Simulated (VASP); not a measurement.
# Zr3AlN (P6/mmm) in VASP: single point with PBE

Aim: the single point of Zr3AlN with PBE.

Program: VASP 6.6.1. These are calculated values, not measurements. Logs are shortened: lines on timing, memory, paths and dates and some standing lists are left out, and cuts for length are marked.

## (1) The cell of the first run

It takes space group P6/mmm (No. 191, hexagonal). The conventional cell has a = 5.560 Å, b = 5.560 Å, c = 3.521 Å, α = 90.00°, β = 90.00°, γ = 120.00°. Within 3.7 Å of Zr (site symmetry mmm) lie 6 Zr at 2.78 to 3.52 Å and 2 N at 2.78 Å and 4 Al at 3.29 Å. Al (site symmetry 6/mmm) has 2 N at 1.76 Å within 2.3 Å. Within 2.3 Å of N (site symmetry 6/mmm) lie 2 Al at 1.76 Å.

The cell was built from a structure type or drawn by symmetry, and may not be a known phase.

## (2) Single point, PBE, collinear spin

Contents of INCAR:

```
SYSTEM = Zr3AlN
  PREC = Accurate
  ENCUT = 600
  EDIFF = 1E-6
  ISMEAR = 0
  SIGMA = 0.1
  LREAL = .FALSE.
  LASPH = .TRUE.
  NELM = 200
  ALGO = Normal
  ISIF = 2
  LWAVE = .FALSE.
  LCHARG = .FALSE.
  ISPIN = 2
  MAGMOM = 1 1 1 0 0
  LORBIT = 11
  LMAXMIX = 4
  GGA = PE
  NBANDS = 34
  GGA_COMPAT = .FALSE.
```

Contents of KPOINTS:

```
Automatic mesh
0
G
  6 6 6
  0 0 0
```

Contents of POSCAR:

```
Zr3AlN
1.0
    5.5603459659      0.0000000000      0.0000000000
   -2.7801729830      4.8154008603      0.0000000000
    0.0000000000      0.0000000000      3.5205514116
Zr Al N
3 1 1
Direct
    0.5000000000      0.0000000000      0.0000000000
    0.0000000000      0.5000000000      0.0000000000
    0.5000000000      0.5000000000      0.0000000000
    0.0000000000      0.0000000000      0.5000000000
    0.0000000000      0.0000000000      0.0000000000
```

Potentials or basis: VASP PAW PBE potentials, release 64 (Zr_sv, Al, N).

Run with:

```bash
$ cat potpaw_PBE.64/Zr_sv/POTCAR potpaw_PBE.64/Al/POTCAR potpaw_PBE.64/N/POTCAR > POTCAR
$ mpirun -np 1 vasp_std > vasp.out
```

OUTCAR:

```text
SYSTEM = Zr3AlN
   PREC = Accurate
   ENCUT = 600
   EDIFF = 1E-6
   ISMEAR = 0
   LREAL = .FALSE.
   LASPH = .TRUE.
   NELM = 200
   ISIF = 2
   ISPIN = 2
   LORBIT = 11
   GGA = PE

 ion  position               nearest neighbor table
   1  0.500  0.000  0.000-   2 2.78   2 2.78   5 2.78   5 2.78   3 2.78   3 2.78   4 3.29   4 3.29
                             4 3.29   4 3.29
   2  0.000  0.500  0.000-   1 2.78   1 2.78   3 2.78   3 2.78   5 2.78   5 2.78   4 3.29   4 3.29
                             4 3.29   4 3.29
   3  0.500  0.500  0.000-   5 2.78   5 2.78   2 2.78   2 2.78   1 2.78   1 2.78   4 3.29   4 3.29
                             4 3.29   4 3.29
   4  0.000  0.000  0.500-   5 1.76   5 1.76   3 3.29   3 3.29   3 3.29   3 3.29   1 3.29   1 3.29
                             1 3.29   1 3.29   2 3.29   2 3.29   2 3.29   2 3.29
   5  0.000  0.000  0.000-   4 1.76   4 1.76   3 2.78   3 2.78   1 2.78   1 2.78   2 2.78   2 2.78

  LATTYP: Found a hexagonal cell.
 ALAT       =     5.5603459659
 C/A-ratio  =     0.6331533025

  Lattice vectors:

 A1 = (   5.5603459659,   0.0000000000,   0.0000000000)
 A2 = (  -2.7801729830,   4.8154008603,   0.0000000000)
 A3 = (   0.0000000000,   0.0000000000,   3.5205514116)

Analysis of symmetry for initial positions (statically):
=====================================================================
 Subroutine PRICEL returns:
 Original cell was already a primitive cell.

 Routine SETGRP: Setting up the symmetry group for a
 hexagonal supercell.

 Subroutine GETGRP returns: Found 24 space group operations
 (whereof 24 operations were pure point group operations)
 out of a pool of 24 trial point group operations.

The static configuration has the point symmetry D_6h.

Analysis of symmetry for dynamics (positions and initial velocities):
=====================================================================
 Subroutine PRICEL returns:
 Original cell was already a primitive cell.

 Routine SETGRP: Setting up the symmetry group for a
 hexagonal supercell.

 Subroutine GETGRP returns: Found 24 space group operations
 (whereof 24 operations were pure point group operations)
 out of a pool of 24 trial point group operations.

The dynamic configuration has the point symmetry D_6h.

Analysis of structural, dynamic, and magnetic symmetry:
=====================================================================
 Subroutine PRICEL returns:
 Original cell was already a primitive cell.

 Routine SETGRP: Setting up the symmetry group for a
 hexagonal supercell.

 Subroutine GETGRP returns: Found 24 space group operations
 (whereof 24 operations were pure point group operations)
 out of a pool of 24 trial point group operations.

The overall configuration has the point symmetry D_6h.

 Subroutine INISYM returns: Found 24 space group operations
 (whereof 24 operations are pure point group operations),
 and found     1 'primitive' translations

----------------------------------------------------------------------------------------

                                     Primitive cell

  volume of cell :      94.2638

  direct lattice vectors                    reciprocal lattice vectors
     5.560345966  0.000000000  0.000000000     0.179844924  0.103833516  0.000000000
    -2.780172983  4.815400860  0.000000000     0.000000000  0.207667031  0.000000000
     0.000000000  0.000000000  3.520551412     0.000000000  0.000000000  0.284046413

  length of vectors
     5.560345966  5.560345966  3.520551412     0.207667031  0.207667031  0.284046413

  position of ions in fractional coordinates (direct lattice)
     0.500000000  0.000000000  0.000000000
     0.000000000  0.500000000  0.000000000
     0.500000000  0.500000000  0.000000000
     0.000000000  0.000000000  0.500000000
     0.000000000  0.000000000  0.000000000

  ion indices of the primitive-cell ions
   primitive index   ion index
                 1           1
                 2           2
                 3           3
                 4           4
                 5           5
[... 20 lines left out ...]
     0.000000000  0.000000000  0.000000000

 Subroutine IBZKPT returns following result:
 ===========================================

 Found     28 irreducible k-points:

 Following reciprocal coordinates:
            Coordinates               Weight
  0.000000  0.000000  0.000000      1.000000
  0.166667  0.000000  0.000000      6.000000
  0.333333  0.000000  0.000000      6.000000
  0.500000  0.000000  0.000000      3.000000
  0.166667  0.166667  0.000000      6.000000
  0.333333  0.166667  0.000000     12.000000
[... 16 lines left out ...]
  0.166667  0.000000  0.500000      6.000000
  0.333333  0.000000  0.500000      6.000000
 [... further k-points ...]
   k-points           NKPTS =     28   k-points in BZ     NKDIM =     28   number of bands    NBANDS=     34
   number of dos      NEDOS =    301   number of ions     NIONS =      5
   total plane-waves  NPLWV =  64512
   dimension x,y,z NGX =    48 NGY =   48 NGZ =   28
   dimension x,y,z NGXF=    96 NGYF=   96 NGZF=   56
   ions per type =               3   1   1
   NGX,Y,Z   is equivalent  to a cutoff of  14.35, 14.35, 13.22 a.u.
   NGXF,Y,Z  is equivalent  to a cutoff of  28.70, 28.70, 26.44 a.u.
 SYSTEM =  Zr3AlN
   PREC   = accura    normal or accurate (medium, high low for compatibility)
   ISTART =      0    job   : 0-new  1-cont  2-samecut
   ICHARG =      2    charge: 1-file 2-atom 10-const
   ISPIN  =      2    spin polarized calculation?
   LNONCOLLINEAR =      F non collinear calculations
   LSORBIT =      F    spin-orbit coupling
   LASPH  =      T    aspherical Exc in radial PAW
   ENCUT  =  600.0 eV  44.10 Ry    6.64 a.u.  11.11 11.11  7.03*2*pi/ulx,y,z
   NELM   =    200;   NELMIN=  2; NELMDL= -5     # of ELM steps
   EDIFF  = 0.1E-05   stopping-criterion for ELM
   LREAL  =      F    real-space projection
   EDIFFG = 0.1E-04   stopping-criterion for IOM
   NSW    =      0    number of steps for IOM
   IBRION =     -1    ionic relax: 0-MD 1-quasi-New 2-CG
   NFREE  =      0    steps in history (QN), initial steepest desc. (CG)
   ISIF   =      2    stress and relaxation
   ISYM   =      2    0-nonsym 1-usesym 2-fastsym
   POTIM  = 0.5000    time-step for ionic-motion
   TEBEG  =    0.0;   TEEND  =   0.0 temperature during run
   PSTRESS=    0.0 pullay stress
   NELECT =      44.0000    total number of electrons
   NUPDOWN=      -1.0000    fix difference up-down
   EMIN   =  10.00;   EMAX   =-10.00  energy-range for DOS
   EFERMI =   0.00;   METHOD = LEGACY
   ISMEAR =     0;   SIGMA  =   0.10  broadening in eV -4-tet -1-fermi 0-gaus
   EFERMI_NEDOS =   21; number of points for ismear=-14 and -15
   IALGO  =     38    algorithm
   IMIX   =      4    mixing-type and parameters
     AMIX     =   0.40;   BMIX     =  1.00
     AMIX_MAG =   1.60;   BMIX_MAG =  1.00
  volume/ion in A,a.u.               =      18.85       127.22
  Fermi-wavevector in a.u.,A,eV,Ry     =   1.269923  2.399807 21.942178  1.612705
  Thomas-Fermi vector in A             =   2.402938
   LORBIT       =     11    0 simple, 1 ext, 2 COOP (PROOUT), +10 PAW based schemes
   GGA     = PE    functional components
   LHFCALC =     F    Hartree Fock is set to
   AEXX    =    0.0000 exact exchange contribution
   IVDW    =     0    specifies the selected vdW correction
   LEPSILON=     F    determine dielectric tensor
   LRPA    =     F    only Hartree local field effects (RPA)
 spin polarized calculation
 Gauss-broadening in eV      SIGMA  =   0.10
  energy-cutoff  :      600.00
  volume of cell :       94.26
 maximum number of plane-waves:      3170
 NGX is ok and might be reduce to    48
   NGX = 23   NGY = 23   NGZ = 15

 number of electron      44.0000003 magnetization      -0.0114182

 number of electron      44.0000003 magnetization       0.0004878

 Free energy of the ion-electron system (eV)
  ---------------------------------------------------
  ext. energy  EPLUGINS =         0.00000000
  ---------------------------------------------------
  free energy    TOTEN  =       -37.11069498 eV

  energy without entropy =      -37.09218538  energy(sigma->0) =      -37.10144018

 E-fermi :   8.1880     XC(G=0): -10.8354

 val. band max:        8.1827198891   @ k =   0.3333   0.0000   0.1667
 cond. band min:       8.2406933557   @ k =   0.1667   0.1667   0.5000
 fundamental gap:      0.0579734666
 Fermi energy:         8.1879668919

 spin component 1

 k-point     1 :       0.0000    0.0000    0.0000
  band No.  band energies     occupation
      1     -40.5733      1.00000
      2     -40.2343      1.00000
      3     -40.2343      1.00000
      4     -19.6972      1.00000
      5     -19.0376      1.00000
      6     -19.0376      1.00000
[... 877 lines left out ...]
     33      13.2198      0.00000
     34      13.7801      0.00000

 [... further k-points ...]

 spin component 2

 k-point     1 :       0.0000    0.0000    0.0000
  band No.  band energies     occupation
      1     -40.5731      1.00000
      2     -40.2341      1.00000
      3     -40.2341      1.00000
      4     -19.6971      1.00000
      5     -19.0375      1.00000
      6     -19.0375      1.00000
[... 877 lines left out ...]
     33      13.2196      0.00000
     34      13.7546      0.00000

 [... further k-points ...]
[... 5 lines left out ...]
  --------------------------------------------------------------------------------------
  -------------------------------------------------------------------------------------
  Total        0.0345115      0.0345115      0.0813383     -0.0000000      0.0000000      0.0000000
  in kB        0.5865835      0.5865835      1.3824854     -0.0000000      0.0000000      0.0000000
  external PRESSURE =       0.8518841 kB  Pullay stress =       0.0000000 kB

 VOLUME and BASIS-vectors are now :
 -----------------------------------------------------------------------------
  energy-cutoff  :      600.00
  volume of cell :       94.26
      direct lattice vectors                 reciprocal lattice vectors
     5.560345966  0.000000000  0.000000000     0.179844924  0.103833516  0.000000000
    -2.780172983  4.815400860  0.000000000     0.000000000  0.207667031  0.000000000
     0.000000000  0.000000000  3.520551412     0.000000000  0.000000000  0.284046413

 POSITION                                       TOTAL-FORCE (eV/Angst)
 -----------------------------------------------------------------------------------
      2.78017      0.00000      0.00000        -0.000000      0.000000      0.000000
     -1.39009      2.40770      0.00000        -0.000000      0.000000      0.000000
      1.39009      2.40770      0.00000         0.000000      0.000000      0.000000
      0.00000      0.00000      1.76028        -0.000000      0.000000      0.000000
      0.00000      0.00000      0.00000        -0.000000      0.000000      0.000000
 -----------------------------------------------------------------------------------
    total drift:                               -0.000000      0.000000      0.000000

  FREE ENERGIE OF THE ION-ELECTRON SYSTEM (eV)
  ---------------------------------------------------
  free  energy   TOTEN  =       -37.1106949771 eV

  energy  without entropy=      -37.0921853769  energy(sigma->0) =      -37.10144018

 total charge

# of ion       s       p       d       tot
------------------------------------------
    1        2.202   5.933   1.845   9.980
    2        2.202   5.933   1.845   9.980
    3        2.202   5.933   1.845   9.980
    4        0.368   0.441   0.000   0.809
    5        1.264   2.478   0.000   3.742
--------------------------------------------------
tot          8.237  20.718   5.534  34.489

 magnetization (x)

# of ion       s       p       d       tot
------------------------------------------
    1        0.000   0.000   0.000   0.000
    2        0.000   0.000   0.000   0.000
    3        0.000   0.000   0.000   0.000
    4       -0.000  -0.000   0.000  -0.000
    5       -0.000  -0.000   0.000  -0.000
--------------------------------------------------
tot          0.000  -0.000   0.000   0.000
```

Wall time 6 min (1 thread of Intel Xeon 8259CL, shared host); peak memory 0.39 GiB.

Results:

- Free energy: -37.1107 eV
- Pressure: 0.1 GPa
- Band gap on the k mesh: zero (filled and empty bands overlap)
- Net moment: 0.00 μB per cell
- Valence electrons inside the program's atomic spheres: Zr 9.98; Al 0.81; N 3.74

Stress tensor (GPa, compression positive):
```
0.06 0.00 0.00
0.00 0.06 0.00
0.00 0.00 0.14
```

Levels at points of the mesh, in eV from the Fermi level:
Spin up:
```tsv
k point	band 20	band 21	band 22	band 23	band 24	band 25
(0.00, 0.00, 0.00)	-1.77	-0.23	0.19	0.33	0.33	0.93
(0.50, 0.00, 0.00)	0.08	0.19	0.35	0.65	0.84	1.17
(0.00, 0.00, 0.50)	-2.32	-1.26	-1.26	-0.28	0.74	3.42
(0.50, 0.00, 0.50)	-1.49	-0.59	0.53	0.83	1.42	1.42
```
Spin down:
```
           k point  band 18  band 19  band 20  band 21  band 22  band 23  band 24  band 25  band 26  band 27
(0.00, 0.00, 0.00)    -2.60    -1.77    -1.77    -0.23     0.19     0.33     0.33     0.93     0.93     2.72
(0.50, 0.00, 0.00)    -2.41    -1.29     0.08     0.19     0.35     0.65     0.84     1.17     2.04     2.16
(0.00, 0.00, 0.50)    -2.67    -2.32    -2.32    -1.26    -1.26    -0.28     0.74     3.42     3.94     3.94
(0.50, 0.00, 0.50)    -1.66    -1.52    -1.49    -0.59     0.53     0.83     1.42     1.42     1.91     2.23
```
